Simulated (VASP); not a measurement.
# AgF: screened Coulomb integrals of an active space by constrained RPA, by bond length

AgF, molecule in box, 2 atoms in the cell. PBE, constrained RPA for the effective Coulomb interaction; PAW potentials F_GW, Ag_GW (PBE set).

Room added around the molecule (Å): 8; Bond length: 1.788 Å, 0.90 times the bond of the free molecule (measured, or relaxed with PBE0-D4); Target states: HOMO and LUMO; Empty bands asked for: 214; Cutoff of the response function (eV): 80.

## Input

INCAR.step1:
```
SYSTEM = AgF
ENCUT    = 490            ! plane-wave cutoff, eV
PREC     = Accurate       ! precision mode
ISMEAR   = -1             ! smearing method
SIGMA    = 0.02           ! smearing width, eV
LASPH    = .TRUE.         ! aspherical terms in the spheres
EDIFF    = 1E-7           ! SCF threshold, eV
GGA      = PE             ! functional
ALGO     = Normal         ! electronic algorithm
NELM     = 150            ! most SCF steps
LWAVE    = .TRUE.         ! write WAVECAR
LCHARG   = .FALSE.        ! write CHGCAR
```

INCAR.step2, as INCAR.step1 but for:
```
- NELM = 150
+ NELM = 40
+ NELMIN = 12
+ NBANDS = 223
+ LOPTICS = .TRUE.
```

INCAR.step3:
```
SYSTEM = AgF
ENCUT    = 490            ! plane-wave cutoff, eV
PREC     = Accurate       ! precision mode
ISMEAR   = -1             ! smearing method
SIGMA    = 0.02           ! smearing width, eV
LASPH    = .TRUE.         ! aspherical terms in the spheres
GGA      = PE             ! functional
ALGO     = CRPA           ! electronic algorithm
NBANDS   = 224            ! bands
ENCUTGW  = 80             ! cutoff of the response function
PRECFOCK = Fast         
LOCALIZED_BASIS= BLOCH        
LWAVE    = .FALSE.        ! write WAVECAR
LCHARG   = .FALSE.        ! write CHGCAR
NCRPA_BANDS= 9 10         
NTARGET_STATES= 9 10          
```

KPOINTS:
```
k-points
0
Gamma
  1 1 1
```

POSCAR:
```
AgF
1.0
    9.5200000000      0.0000000000      0.0000000000
    0.0000000000      8.5500000000      0.0000000000
    0.0000000000      0.0000000000      8.7600000000
F Ag
1 1
Direct
    0.5799080900      0.4679789500      0.5435154100
    0.4200919100      0.5320210500      0.4564845900
```

Commands (each step's output is kept before the next begins):
```
cat potpaw_PBE.64/F_GW/POTCAR potpaw_PBE.64/Ag_GW/POTCAR > POTCAR
cp INCAR.step1 INCAR
mpirun -np 4 vasp_std > vasp.out
cp INCAR.step2 INCAR
mpirun -np 4 vasp_std > vasp.out
cp INCAR.step3 INCAR
mpirun -np 4 vasp_std > vasp.out
```

## Result

- Screened Coulomb integral, mean over all pairs of target states (eV): 8.10
- Bare Coulomb integral, mean over all pairs (eV): 9.71
- Screened exchange between different states, mean (eV): 0.51
- Bare exchange between different states, mean (eV): 0.88

Target levels:

| Band | Energy (eV) | Occupation |
|---|---|---|
| 9 | -6.01 | 1.00 |
| 10 | -3.40 | 0.00 |

Screened density-density integrals (eV):

| Band | 9 | 10 |
|---|---|---|
| 9 | 9.61 | 7.55 |
| 10 | 7.55 | 7.67 |

Screened exchange integrals (eV):

| Band | 9 | 10 |
|---|---|---|
| 9 | 9.61 | 0.51 |
| 10 | 0.51 | 7.67 |

Bare density-density integrals (eV):

| Band | 9 | 10 |
|---|---|---|
| 9 | 12.57 | 8.77 |
| 10 | 8.77 | 8.73 |

VASP 6.6.1 took 40 s on 4 cores (AMD EPYC 9R45 (Zen 5)), a shared host.
